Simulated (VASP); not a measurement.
Level of theory: PBEsol GGA, VASP's PBE PAW potentials (set 64) (plane waves; VASP).

The input files of a VASP run:

### KPOINTS
```
Automatic mesh
0
Gamma
8 8 2
0 0 0
```

POSCAR:
```
MoSe2
1.0
  1.6109763107  -2.7902934371   0.0000000000
  1.6109763107   2.7902934371   0.0000000000
  0.0000000000   0.0000000000  12.2874032138
Mo Se
2 4
Cartesian
  1.6109763107   0.9300996726   3.0718508034
  1.6109763107  -0.9300996726   9.2155524103
  1.6109763107   0.9300996726  10.8886822101
  1.6109763107  -0.9300996726   4.7449806032
  1.6109763107  -0.9300996726   1.3987210037
  1.6109763107   0.9300996726   7.5424226106
```

### INCAR
```
SYSTEM = MoSe2
PREC = Accurate
ENCUT = 500
EDIFF = 1E-6
NELM = 100
ALGO = Normal
LREAL = .FALSE.
LASPH = .TRUE.
ISMEAR = 0
SIGMA = 0.05
GGA = PS
LMAXMIX = 4
LWAVE = .FALSE.
LCHARG = .FALSE.
IBRION = 2
ISIF = 3
NSW = 40
EDIFFG = -0.02
PSTRESS = 50
```

POTCAR, in this order: Mo_sv Se (PBE.64 set). Program: vasp_std.

Output

File OSZICAR:
```
       N       E                     dE             d eps       ncg     rms          rms(c)
DAV:   1     0.439213756507E+03    0.43921E+03   -0.28646E+04  1392   0.154E+03
DAV:   2    -0.195764409437E+02   -0.45879E+03   -0.44818E+03  1525   0.386E+02
DAV:   3    -0.445989256958E+02   -0.25022E+02   -0.24588E+02  1604   0.763E+01
DAV:   4    -0.450900478653E+02   -0.49112E+00   -0.48928E+00  1473   0.103E+01
DAV:   5    -0.451021329863E+02   -0.12085E-01   -0.12077E-01  1608   0.138E+00    0.288E+01
DAV:   6    -0.437544945730E+02    0.13476E+01   -0.13774E+01  1387   0.197E+01    0.806E+00
DAV:   7    -0.434936336128E+02    0.26086E+00   -0.90256E+00  1407   0.135E+01    0.733E+00
DAV:   8    -0.431180937859E+02    0.37554E+00   -0.17146E+00  1527   0.660E+00    0.184E+00
DAV:   9    -0.431228876915E+02   -0.47939E-02   -0.13458E-01  1540   0.176E+00    0.101E+00
DAV:  10    -0.431177859966E+02    0.51017E-02   -0.29012E-02  1475   0.100E+00    0.127E-01
DAV:  11    -0.431179335496E+02   -0.14755E-03   -0.10985E-03  1550   0.173E-01    0.458E-02
DAV:  12    -0.431179130352E+02    0.20514E-04   -0.13443E-04  1510   0.647E-02    0.172E-02
DAV:  13    -0.431179157799E+02   -0.27447E-05   -0.25750E-05  1464   0.265E-02    0.105E-02
DAV:  14    -0.431179155524E+02    0.22745E-06   -0.28166E-06  1171   0.875E-03
   1 F= -.39670540E+02 E0= -.39670540E+02  d E =-.396705E+02
```

**OUTCAR**
```
------------------------ aborting loop because EDIFF is reached ----------------------------------------
  FORCE on cell =-STRESS in cart. coord.  units (eV):
  Direction    XX          YY          ZZ          XY          YZ          ZX
  --------------------------------------------------------------------------------------
  Total        3.4533291      3.4533306      3.4804974      0.0000000     -0.0000000      0.0000000
  in kB       50.0863536     50.0863757     50.4803964      0.0000000     -0.0000000      0.0000000
  external PRESSURE =       0.2177086 kB  Pullay stress =      50.0000000 kB
  volume of cell :      110.47
      direct lattice vectors                 reciprocal lattice vectors
     1.610976311 -2.790293437  0.000000000     0.310370796 -0.179192623  0.000000000
     1.610976311  2.790293437  0.000000000     0.310370796  0.179192623  0.000000000
     0.000000000  0.000000000 12.287403214     0.000000000  0.000000000  0.081384161
  FREE ENERGIE OF THE ION-ELECTRON SYSTEM (eV)
  ---------------------------------------------------
  free  energy   TOTEN  =       -43.1179155524 eV

  energy  without entropy=      -43.1179155524  energy(sigma->0) =      -43.11791555
  enthalpy is  TOTEN    =       -39.6705403021 eV   P V=        3.4473752504

 reached required accuracy - stopping structural energy minimisation
```
(Selected blocks of OUTCAR.)

Without a dispersion term in the relaxation, distances and binding between the weakly bound layers, chains or molecules are unreliable, and so is what depends on them.

The compound is MoSe2 in the 2H layered structure. It was relaxed first under an external pressure of 5 GPa.
